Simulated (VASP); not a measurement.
Computed with PBEsol GGA, VASP's PBE PAW potentials (set 64) (plane waves; VASP).

VASP input:

### INCAR
```
! general
SYSTEM  = TiSe2
PREC    = Accurate
ENCUT   = 520
LREAL   = .FALSE.
LASPH   = .TRUE.

! electronic loop
EDIFF   = 1E-7
NELM    = 100
ALGO    = Normal
LMAXMIX = 4

! smearing
ISMEAR  = 1
SIGMA   = 0.1

! functional
GGA     = PS

! ions
IBRION  = 2
NSW     = 30
ISIF    = 4
EDIFFG  = -0.01

! output
LWAVE   = .FALSE.
LCHARG  = .FALSE.
```

KPOINTS:
```
K-points
0
gamma
  10 10 5
0 0 0
```

**POSCAR**
```
TiSe2
1
    1.7746875172    -3.0738490157     0.0000000000
    1.7746875172     3.0738490157     0.0000000000
    0.0000000000     0.0000000000     6.0397927421
Ti Se
1 2
Direct
  0.0000000000   0.0000000000   0.0000000000
  0.3333330000   0.6666670000   0.2604855218
  0.6666670000   0.3333330000   0.7395144782
```

POTCAR, in this order: Ti_sv Se (PBE.64 set). Program: vasp_std.

What VASP printed:

### OSZICAR
```
       N       E                     dE             d eps       ncg     rms          rms(c)
DAV:   1     0.196747111825E+03    0.19675E+03   -0.11668E+04  1856   0.147E+03
DAV:   2    -0.193410094769E+01   -0.19868E+03   -0.19669E+03  2048   0.367E+02
DAV:   3    -0.220831844150E+02   -0.20149E+02   -0.19245E+02  2872   0.103E+02
DAV:   4    -0.226714939756E+02   -0.58831E+00   -0.58810E+00  2368   0.181E+01
DAV:   5    -0.226941479043E+02   -0.22654E-01   -0.22652E-01  2896   0.303E+00    0.125E+01
DAV:   6    -0.213212110262E+02    0.13729E+01   -0.51508E+01  2560   0.499E+01    0.122E+01
DAV:   7    -0.197907702916E+02    0.15304E+01   -0.35733E+01  2656   0.375E+01    0.508E+00
DAV:   8    -0.194625512460E+02    0.32822E+00   -0.46442E+00  2352   0.156E+01    0.213E+00
DAV:   9    -0.194090976512E+02    0.53454E-01   -0.42164E-01  2336   0.469E+00    0.510E-01
DAV:  10    -0.194098378851E+02   -0.74023E-03   -0.34718E-02  2400   0.144E+00    0.261E-01
DAV:  11    -0.194101869698E+02   -0.34908E-03   -0.27766E-02  2728   0.102E+00    0.230E-01
DAV:  12    -0.194091942528E+02    0.99272E-03   -0.59802E-03  2632   0.490E-01    0.409E-02
DAV:  13    -0.194091961015E+02   -0.18486E-05   -0.61715E-05  2056   0.657E-02    0.259E-02
DAV:  14    -0.194091843143E+02    0.11787E-04   -0.71419E-05  2872   0.498E-02    0.516E-03
DAV:  15    -0.194091841684E+02    0.14587E-06   -0.24651E-06  2096   0.103E-02    0.213E-03
DAV:  16    -0.194091842841E+02   -0.11568E-06   -0.42452E-07  1928   0.382E-03    0.109E-03
DAV:  17    -0.194091842601E+02    0.24007E-07   -0.28376E-08  1040   0.133E-03
   1 F= -.19409184E+02 E0= -.19409381E+02  d E =-.194092E+02
       N       E                     dE             d eps       ncg     rms          rms(c)
DAV:   1    -0.194265603866E+02   -0.17376E-01   -0.12665E+00  1856   0.575E+00    0.434E-01
DAV:   2    -0.194309902718E+02   -0.44299E-02   -0.55375E-02  1976   0.144E+00    0.258E-01
DAV:   3    -0.194308835360E+02    0.10674E-03   -0.36282E-03  2880   0.444E-01    0.153E-01
DAV:   4    -0.194307977583E+02    0.85778E-04   -0.10079E-03  2456   0.202E-01    0.125E-01
DAV:   5    -0.194307757004E+02    0.22058E-04   -0.28196E-04  2000   0.132E-01    0.172E-02
DAV:   6    -0.194307750950E+02    0.60541E-06   -0.27471E-05  2080   0.415E-02    0.747E-03
DAV:   7    -0.194307754803E+02   -0.38522E-06   -0.14079E-06  2800   0.904E-03    0.451E-03
DAV:   8    -0.194307755039E+02   -0.23664E-07   -0.42535E-07  1976   0.417E-03
   2 F= -.19430776E+02 E0= -.19431006E+02  d E =-.215912E-01
       N       E                     dE             d eps       ncg     rms          rms(c)
DAV:   1    -0.194339188708E+02   -0.31434E-02   -0.96393E-01  1856   0.502E+00    0.379E-01
DAV:   2    -0.194372506490E+02   -0.33318E-02   -0.42432E-02  1976   0.128E+00    0.235E-01
DAV:   3    -0.194371478741E+02    0.10277E-03   -0.29477E-03  2856   0.409E-01    0.136E-01
DAV:   4    -0.194370844858E+02    0.63388E-04   -0.76377E-04  2440   0.178E-01    0.111E-01
DAV:   5    -0.194370691124E+02    0.15373E-04   -0.20894E-04  2032   0.115E-01    0.148E-02
DAV:   6    -0.194370687120E+02    0.40038E-06   -0.20096E-05  2096   0.359E-02    0.638E-03
DAV:   7    -0.194370689795E+02   -0.26756E-06   -0.10832E-06  2672   0.787E-03    0.384E-03
DAV:   8    -0.194370690139E+02   -0.34389E-07   -0.28709E-07  1824   0.352E-03
   3 F= -.19437069E+02 E0= -.19437234E+02  d E =-.278848E-01
       N       E                     dE             d eps       ncg     rms          rms(c)
DAV:   1    -0.194619205205E+02   -0.24852E-01   -0.11466E+00  1856   0.116E+01    0.929E-01
DAV:   2    -0.194558974597E+02    0.60231E-02   -0.22181E-01  2096   0.344E+00    0.823E-01
DAV:   3    -0.194467450089E+02    0.91525E-02   -0.92878E-02  2520   0.219E+00    0.344E-01
DAV:   4    -0.194439381332E+02    0.28069E-02   -0.11841E-02  2248   0.726E-01    0.823E-02
DAV:   5    -0.194439040615E+02    0.34072E-04   -0.54194E-04  2080   0.189E-01    0.251E-02
DAV:   6    -0.194439009903E+02    0.30712E-05   -0.37859E-05  2504   0.452E-02    0.101E-02
DAV:   7    -0.194439011951E+02   -0.20481E-06   -0.45241E-06  2200   0.183E-02    0.324E-03
DAV:   8    -0.194439014462E+02   -0.25111E-06   -0.70197E-07  2192   0.725E-03    0.140E-03
DAV:   9    -0.194439014751E+02   -0.28900E-07   -0.37831E-08  1064   0.158E-03
   4 F= -.19443901E+02 E0= -.19444116E+02  d E =-.683246E-02
       N       E                     dE             d eps       ncg     rms          rms(c)
DAV:   1    -0.195041873090E+02   -0.60286E-01   -0.35122E+00  1856   0.203E+01    0.165E+00
DAV:   2    -0.194896387877E+02    0.14549E-01   -0.73046E-01  2160   0.626E+00    0.150E+00
DAV:   3    -0.194565467117E+02    0.33092E-01   -0.30007E-01  2504   0.396E+00    0.593E-01
DAV:   4    -0.194482261215E+02    0.83206E-02   -0.32953E-02  2232   0.123E+00    0.148E-01
DAV:   5    -0.194481512356E+02    0.74886E-04   -0.14499E-03  2064   0.317E-01    0.441E-02
DAV:   6    -0.194481438381E+02    0.73976E-05   -0.10276E-04  2544   0.748E-02    0.181E-02
DAV:   7    -0.194481453903E+02   -0.15523E-05   -0.14739E-05  2304   0.329E-02    0.619E-03
DAV:   8    -0.194481461908E+02   -0.80049E-06   -0.27442E-06  2304   0.150E-02    0.229E-03
DAV:   9    -0.194481462585E+02   -0.67658E-07   -0.22653E-07  1528   0.370E-03
   5 F= -.19448146E+02 E0= -.19448270E+02  d E =-.110772E-01
```

OUTCAR:
```
------------------------ aborting loop because EDIFF is reached ----------------------------------------
  FORCE on cell =-STRESS in cart. coord.  units (eV):
  Direction    XX          YY          ZZ          XY          YZ          ZX
  --------------------------------------------------------------------------------------
  Total       -0.4841398     -0.4841398     -0.4738145     -0.0000000      0.0000000      0.0000000
  in kB      -11.7713139    -11.7713142    -11.5202647     -0.0000000      0.0000000      0.0000000
  external PRESSURE =     -11.6876309 kB  Pullay stress =       0.0000000 kB
  volume of cell :       65.90
      direct lattice vectors                 reciprocal lattice vectors
     1.751711927 -3.034054107 -0.000000000     0.285435061 -0.164796006  0.000000000
     1.751711927  3.034054107 -0.000000000     0.285435061  0.164796006 -0.000000000
    -0.000000000  0.000000000  6.199268597     0.000000000  0.000000000  0.161309352
  FREE ENERGIE OF THE ION-ELECTRON SYSTEM (eV)
  ---------------------------------------------------
  free  energy   TOTEN  =       -19.4481462585 eV

  energy  without entropy=      -19.4485188157  energy(sigma->0) =      -19.44827044

 reached required accuracy - stopping structural energy minimisation
```
(Selected blocks of OUTCAR.)

**CONTCAR**
```
TiSe2
   1.00000000000000
     1.7517119273430743   -3.0340541071581622   -0.0000000000000000
     1.7517119273430743    3.0340541071581622   -0.0000000000000000
    -0.0000000000000000    0.0000000000000000    6.1992685974222432
  Ti              Se
     1     2
Direct
     0.0000000000000000    0.0000000000000000    1.0000000000000000
     0.3333330000000032    0.6666669999999968    0.2484586527484644
     0.6666669999999968    0.3333330000000032    0.7515413472515355
```

OUTCAR:
```
 val. band max:        4.4307618868   @ k =   0.0000   0.0000   0.0000

 cond. band min:       4.4715862146   @ k =   0.1000  -0.0000   0.0000


 Fermi energy:         4.4532176657

 k-point     1 :       0.0000    0.0000    0.0000
  band No.  band energies     occupation
      1     -52.8101      2.00000
      2     -29.1480      2.00000
      3     -29.1256      2.00000
      4     -29.1256      2.00000
      5      -9.4327      2.00000
      6      -8.1218      2.00000
      7      -0.8004      2.00000
      8       2.2784      2.00000
      9       2.2784      2.00000
     10       4.4308      1.36965
     11       4.9847     -0.00000
     12       4.9847     -0.00000
     13       5.0936     -0.00000
     14       5.0937     -0.00000
     15       5.0977     -0.00000
     16       7.9943      0.00000

 k-point     2 :       0.1000   -0.0000    0.0000
  band No.  band energies     occupation
      1     -52.8092      2.00000
      2     -29.1459      2.00000
      3     -29.1352      2.00000
      4     -29.1278      2.00000
      5      -9.3213      2.00000
      6      -8.0786      2.00000
      7      -0.6537      2.00000
      8       1.9836      2.00000
      9       2.3091      2.00000
     10       3.9200      2.00000
     11       4.3806      1.93752
     12       4.4716      0.69485
     13       5.0170     -0.00000
     14       5.5201     -0.00000
     15       5.6120     -0.00000
     16       7.6237      0.00000

 k-point     3 :       0.2000   -0.0000    0.0000
  band No.  band energies     occupation
      1     -52.8070      2.00000
      2     -29.1604      2.00000
      3     -29.1404      2.00000
      4     -29.1335      2.00000
      5      -9.0073      2.00000
      6      -7.9633      2.00000
      7      -0.2334      2.00000
      8       1.3859      2.00000
      9       2.3664      2.00000
     10       2.3947      2.00000
     11       3.8097      2.00000
     12       4.1281      2.00004
     13       4.8711     -0.00000
...
```

Without a dispersion term in the relaxation, distances and binding between the weakly bound layers, chains or molecules are unreliable, and so is what depends on them.

The compound is TiSe2 in the 1T layered structure. This cell is one point of a volume scan, at 1.06 of the reference volume. Symmetry was kept, so distortions that lower it aren't found.
